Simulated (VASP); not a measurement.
# CoCl4O (P-1) in VASP: single point with PBEsol

Aim: the single point of CoCl4O with PBEsol.

Program: VASP 6.6.1. These are calculated values, not measurements. Logs are shortened: lines on timing, memory, paths and dates and some standing lists are left out, and cuts for length are marked.

## 1. The crystal as given

The typed cell holds 12 atoms: a = 6.166 Å, b = 6.899 Å, c = 7.203 Å, α = 104.13°, β = 107.53°, γ = 90.81°.

The cell was built by a generator and needn't be a form met in nature.

## 2. Single point, PBEsol

INCAR reads:

```
SYSTEM = CoCl4O
PREC = Accurate
ENCUT = 520
EDIFF = 1E-6
ISMEAR = 0
SIGMA = 0.0793
LREAL = .FALSE.
LASPH = .TRUE.
NELM = 100
ALGO = Fast
ISIF = 2
LWAVE = .FALSE.
LCHARG = .FALSE.
GGA = PS
NBANDS = 55
```

KPOINTS reads:

```
Automatic mesh
0
Gamma
  3 3 3
  0.5 0.5 0.5
```

POSCAR reads:

```
CoCl4O
1.0
    6.1656748800      0.0000000000      0.0000000000
   -0.0975276300      6.8983111500      0.0000000000
   -2.1696024200     -1.7892774600      6.6313938500
Co Cl O
2 8 2
Direct
    0.0780000000      0.2690000000      0.2140000000
    0.9220000000      0.7310000000      0.7860000000
    0.3720000000      0.2720000000      0.5150000000
    0.6280000000      0.7280000000      0.4850000000
    0.8260000000      0.1160000000      0.3310000000
    0.1740000000      0.8840000000      0.6690000000
    0.8080000000      0.1390000000      0.8870000000
    0.1920000000      0.8610000000      0.1130000000
    0.3360000000      0.3140000000      0.0650000000
    0.6640000000      0.6860000000      0.9350000000
    0.0060000000      0.5160000000      0.2830000000
    0.9940000000      0.4840000000      0.7170000000
```

Potentials or basis: VASP PAW PBE potentials, release 64 (Co, Cl, O).

Launch:

```
cat potpaw_PBE.64/Co/POTCAR potpaw_PBE.64/Cl/POTCAR potpaw_PBE.64/O/POTCAR > POTCAR
mpirun -np 1 vasp_std > vasp.out
```

OUTCAR:

```text
SYSTEM = CoCl4O
   PREC = Accurate
   ENCUT = 520
   EDIFF = 1E-6
   ISMEAR = 0
   LREAL = .FALSE.
   LASPH = .TRUE.
   NELM = 100
   ISIF = 2
   GGA = PS

 ion  position               nearest neighbor table
   1  0.078  0.269  0.214-  11 1.76   9 2.23   5 2.33   3 2.37   7 2.38   8 2.88
   2  0.922  0.731  0.786-  12 1.76  10 2.23   6 2.33   4 2.37   8 2.38   7 2.88
   3  0.372  0.272  0.515-   1 2.37
   4  0.628  0.728  0.485-   2 2.37
   5  0.826  0.116  0.331-   1 2.33
   6  0.174  0.884  0.669-   2 2.33
   7  0.808  0.139  0.887-   1 2.38   2 2.88
   8  0.192  0.861  0.113-   2 2.38   1 2.88
   9  0.336  0.314  0.065-   1 2.23
  10  0.664  0.686  0.935-   2 2.23
  11  0.006  0.516  0.283-   1 1.76
  12  0.994  0.484  0.717-   2 1.76

  LATTYP: Found a triclinic cell.
 ALAT       =     7.9464138659
 B/A-ratio  =     0.7759065893
 C/A-ratio  =     0.8681904378
 COS(alpha) =     0.0141364868
 COS(beta)  =     0.2322543380
 COS(gamma) =     0.5028774649

  Lattice vectors:

 A1 = (  -3.9960724600,   1.7892774600,  -6.6313938500)
 A2 = (  -6.1656748800,   0.0000000000,   0.0000000000)
 A3 = (  -0.0975276300,   6.8983111500,   0.0000000000)

Analysis of symmetry for initial positions (statically):
=====================================================================
 Subroutine PRICEL returns:
 Original cell was already a primitive cell.

 Routine SETGRP: Setting up the symmetry group for a
 triclinic supercell.

 Subroutine GETGRP returns: Found  2 space group operations
 (whereof  2 operations were pure point group operations)
 out of a pool of  2 trial point group operations.

The static configuration has the point symmetry S_2 .

Analysis of symmetry for dynamics (positions and initial velocities):
=====================================================================
 Subroutine PRICEL returns:
 Original cell was already a primitive cell.

 Routine SETGRP: Setting up the symmetry group for a
 triclinic supercell.

 Subroutine GETGRP returns: Found  2 space group operations
 (whereof  2 operations were pure point group operations)
 out of a pool of  2 trial point group operations.

The dynamic configuration has the point symmetry S_2 .

 Subroutine INISYM returns: Found  2 space group operations
 (whereof  2 operations are pure point group operations),
 and found     1 'primitive' translations

----------------------------------------------------------------------------------------

                                     Primitive cell

  volume of cell :     282.0514

  direct lattice vectors                    reciprocal lattice vectors
     6.165674880  0.000000000  0.000000000     0.162188247  0.002293001  0.053682052
    -0.097527630  6.898311150  0.000000000     0.000000000  0.144963018  0.039113807
    -2.169602420 -1.789277460  6.631393850     0.000000000  0.000000000  0.150797860

  length of vectors
     6.165674880  6.899000533  7.203059967     0.170856806  0.150147149  0.150797860

  position of ions in fractional coordinates (direct lattice)
     0.078000000  0.269000000  0.214000000
     0.922000000  0.731000000  0.786000000
     0.372000000  0.272000000  0.515000000
     0.628000000  0.728000000  0.485000000
     0.826000000  0.116000000  0.331000000
     0.174000000  0.884000000  0.669000000
     0.808000000  0.139000000  0.887000000
     0.192000000  0.861000000  0.113000000
     0.336000000  0.314000000  0.065000000
     0.664000000  0.686000000  0.935000000
     0.006000000  0.516000000  0.283000000
     0.994000000  0.484000000  0.717000000

  ion indices of the primitive-cell ions
   primitive index   ion index
                 1           1
                 2           2
                 3           3
                 4           4
                 5           5
                 6           6
                 7           7
                 8           8
                 9           9
                10          10
                11          11
                12          12

----------------------------------------------------------------------------------------

 KPOINTS: Automatic mesh

Automatic generation of k-mesh.
 Grid dimensions read from file:
 generate k-points for:    3    3    3

 Generating k-lattice:

  Cartesian coordinates                     Fractional coordinates (reciprocal lattice)
     0.054062749  0.000764334  0.017894017     0.333333333  0.000000000  0.000000000
     0.000000000  0.048321006  0.013037936     0.000000000  0.333333333 -0.000000000
     0.000000000  0.000000000  0.050265953     0.000000000  0.000000000  0.333333333

  Length of vectors
     0.056952269  0.050049050  0.050265953

  Shift w.r.t. Gamma in fractional coordinates (k-lattice)
     0.500000000  0.500000000  0.500000000

 Subroutine IBZKPT returns following result:
 ===========================================

 Found     14 irreducible k-points:

 Following reciprocal coordinates:
            Coordinates               Weight
  0.166667  0.166667  0.166667      2.000000
  0.500000  0.166667  0.166667      2.000000
 -0.166667  0.166667  0.166667      2.000000
  0.166667  0.500000  0.166667      2.000000
  0.500000  0.500000  0.166667      2.000000
 -0.166667  0.500000  0.166667      2.000000
  0.166667 -0.166667  0.166667      2.000000
  0.500000 -0.166667  0.166667      2.000000
 -0.166667 -0.166667  0.166667      2.000000
  0.166667  0.166667  0.500000      2.000000
  0.500000  0.166667  0.500000      2.000000
 -0.166667  0.166667  0.500000      2.000000
  0.166667  0.500000  0.500000      2.000000
  0.500000  0.500000  0.500000      1.000000
   k-points           NKPTS =     14   k-points in BZ     NKDIM =     14   number of bands    NBANDS=     55
   number of dos      NEDOS =    301   number of ions     NIONS =     12
   total plane-waves  NPLWV = 139968
   dimension x,y,z NGX =    48 NGY =   54 NGZ =   54
   dimension x,y,z NGXF=    96 NGYF=  108 NGZF=  108
   ions per type =               2   8   2
   NGX,Y,Z   is equivalent  to a cutoff of  12.94, 13.01, 12.46 a.u.
   NGXF,Y,Z  is equivalent  to a cutoff of  25.88, 26.02, 24.93 a.u.
 SYSTEM =  CoCl4O
   PREC   = accura    normal or accurate (medium, high low for compatibility)
   ISTART =      0    job   : 0-new  1-cont  2-samecut
   ICHARG =      2    charge: 1-file 2-atom 10-const
   ISPIN  =      1    spin polarized calculation?
   LNONCOLLINEAR =      F non collinear calculations
   LSORBIT =      F    spin-orbit coupling
   LASPH  =      T    aspherical Exc in radial PAW
   ENCUT  =  520.0 eV  38.22 Ry    6.18 a.u.  11.46 12.83 13.39*2*pi/ulx,y,z
   NELM   =    100;   NELMIN=  2; NELMDL= -5     # of ELM steps
   EDIFF  = 0.1E-05   stopping-criterion for ELM
   LREAL  =      F    real-space projection
   EDIFFG = 0.1E-04   stopping-criterion for IOM
   NSW    =      0    number of steps for IOM
   IBRION =     -1    ionic relax: 0-MD 1-quasi-New 2-CG
   NFREE  =      0    steps in history (QN), initial steepest desc. (CG)
   ISIF   =      2    stress and relaxation
   ISYM   =      2    0-nonsym 1-usesym 2-fastsym
   POTIM  = 0.5000    time-step for ionic-motion
   TEBEG  =    0.0;   TEEND  =   0.0 temperature during run
   PSTRESS=    0.0 pullay stress
   NELECT =      86.0000    total number of electrons
   NUPDOWN=      -1.0000    fix difference up-down
   EMIN   =  10.00;   EMAX   =-10.00  energy-range for DOS
   EFERMI =   0.00;   METHOD = LEGACY
   ISMEAR =     0;   SIGMA  =   0.08  broadening in eV -4-tet -1-fermi 0-gaus
   EFERMI_NEDOS =   21; number of points for ismear=-14 and -15
   IALGO  =     68    algorithm
   IMIX   =      4    mixing-type and parameters
     AMIX     =   0.40;   BMIX     =  1.00
     AMIX_MAG =   1.60;   BMIX_MAG =  1.00
  volume/ion in A,a.u.               =      23.50       158.61
  Fermi-wavevector in a.u.,A,eV,Ry     =   1.101873  2.082238 16.519164  1.214124
  Thomas-Fermi vector in A             =   2.238307
   LORBIT       =      0    0 simple, 1 ext, 2 COOP (PROOUT), +10 PAW based schemes
   GGA     = PS    functional components
   LHFCALC =     F    Hartree Fock is set to
   AEXX    =    0.0000 exact exchange contribution
   IVDW    =     0    specifies the selected vdW correction
   LEPSILON=     F    determine dielectric tensor
   LRPA    =     F    only Hartree local field effects (RPA)
 non-spin polarized calculation
 RMM-DIIS sequential band-by-band and
 Gauss-broadening in eV      SIGMA  =   0.08
  energy-cutoff  :      520.00
  volume of cell :      282.05
 maximum number of plane-waves:      7614
 NGX is ok and might be reduce to    48
   NGX = 23   NGY = 25   NGZ = 27

 number of electron      85.9999996 magnetization

 Free energy of the ion-electron system (eV)
  ---------------------------------------------------
  ext. energy  EPLUGINS =         0.00000000
  ---------------------------------------------------
  free energy    TOTEN  =       -40.49750929 eV

  energy without entropy =      -40.42085463  energy(sigma->0) =      -40.45918196

 E-fermi :  -0.3652     XC(G=0):  -8.6273

 val. band max:       -0.3824533135   @ k =   0.1667   0.1667   0.1667
 cond. band min:      -0.3509547606   @ k =   0.5000  -0.1667   0.1667
 fundamental gap:      0.0314985530
 Fermi energy:        -0.3652009803

 k-point     1 :       0.1667    0.1667    0.1667
  band No.  band energies     occupation
      1     -17.2196      2.00000
      2     -17.1328      2.00000
      3     -14.4669      2.00000
      4     -14.0883      2.00000
      5     -13.9038      2.00000
      6     -13.8426      2.00000
[... 47 lines left out ...]
     54       8.7364      0.00000
[... 753 lines left out ...]
     54       9.0002      0.00000
     55       9.2044      0.00000

------------------------ aborting loop because EDIFF is reached ----------------------------------------

  FORCE on cell =-STRESS in cart. coord.  units (eV):
  Direction    XX          YY          ZZ          XY          YZ          ZX
  --------------------------------------------------------------------------------------
  -------------------------------------------------------------------------------------
  Total      -14.9859308    -18.4889371    -16.2977602      1.5005752     -1.4627916     -0.2202540
  in kB      -85.1267559   -105.0253904    -92.5785306      8.5239347     -8.3093074     -1.2511405
  external PRESSURE =     -94.2435590 kB  Pullay stress =       0.0000000 kB

 VOLUME and BASIS-vectors are now :
 -----------------------------------------------------------------------------
  energy-cutoff  :      520.00
  volume of cell :      282.05
      direct lattice vectors                 reciprocal lattice vectors
     6.165674880  0.000000000  0.000000000     0.162188247  0.002293001  0.053682052
    -0.097527630  6.898311150  0.000000000     0.000000000  0.144963018  0.039113807
    -2.169602420 -1.789277460  6.631393850     0.000000000  0.000000000  0.150797860

 POSITION                                       TOTAL-FORCE (eV/Angst)
 -----------------------------------------------------------------------------------
     -0.00961      1.47274      1.41912        -0.990252      1.830408      0.976662
      3.90815      3.63629      5.21228         0.990252     -1.830408     -0.976662
      1.14976      0.95486      3.41517        -0.836056      0.364236     -1.272920
      2.74879      4.15417      3.21623         0.836056     -0.364236      1.272920
      4.36340      0.20795      2.19499         1.125016      0.914390     -0.294177
     -0.46485      4.90108      4.43640        -1.125016     -0.914390      0.294177
      3.04387     -0.62822      5.88205         0.581229      0.056774      0.989747
      0.85467      5.73726      0.74935        -0.581229     -0.056774     -0.989747
      1.90002      2.04977      0.43104        -1.048201     -0.180185      0.488314
      1.99853      3.05927      6.20035         1.048201      0.180185     -0.488314
     -0.62733      3.05316      1.87668         1.167025     -3.031239     -0.978850
      4.52587      2.05587      4.75471        -1.167025      3.031239      0.978850
 -----------------------------------------------------------------------------------
    total drift:                                0.000000      0.000000     -0.000000

  FREE ENERGIE OF THE ION-ELECTRON SYSTEM (eV)
  ---------------------------------------------------
  free  energy   TOTEN  =       -40.4975092857 eV

  energy  without entropy=      -40.4208546253  energy(sigma->0) =      -40.45918196
```

It took 8.2 min on 1 thread of Intel Xeon Platinum 8559C (Emerald Rapids), shared host; peak memory 0.44 GiB.

Results:

| Quantity | Value |
| --- | --- |
| Free energy | -40.4975 eV |
| Pressure | -9.4 GPa |
| Largest force | 3.392 eV/Å |
| Band gap on the k mesh | none (metal or under the smearing width) |

Forces on the atoms (eV/Å):
```
Co  -0.990  1.830  0.977
Co   0.990 -1.830 -0.977
Cl  -0.836  0.364 -1.273
Cl   0.836 -0.364  1.273
Cl   1.125  0.914 -0.294
Cl  -1.125 -0.914  0.294
Cl   0.581  0.057  0.990
Cl  -0.581 -0.057 -0.990
Cl  -1.048 -0.180  0.488
Cl   1.048  0.180 -0.488
O    1.167 -3.031 -0.979
O   -1.167  3.031  0.979
```

Stress tensor (GPa, compression positive):
```
 -8.51   0.85  -0.13
  0.85 -10.50  -0.83
 -0.13  -0.83  -9.26
```

Levels at points of the mesh, in eV from the Fermi level:
| k point | band 41 | band 42 | band 43 | band 44 | band 45 | band 46 |
| --- | --- | --- | --- | --- | --- | --- |
| (0.50, 0.50, 0.50) | -0.18 | -0.12 | 0.03 | 0.03 | 0.10 | 0.14 |

Caveat: the PAW data sets were made with another functional, which shifts forces and pressure a little; the run has no spin polarisation; semilocal functionals often make such compounds metallic where correlation or magnetic order opens a gap, which also shifts bond lengths.
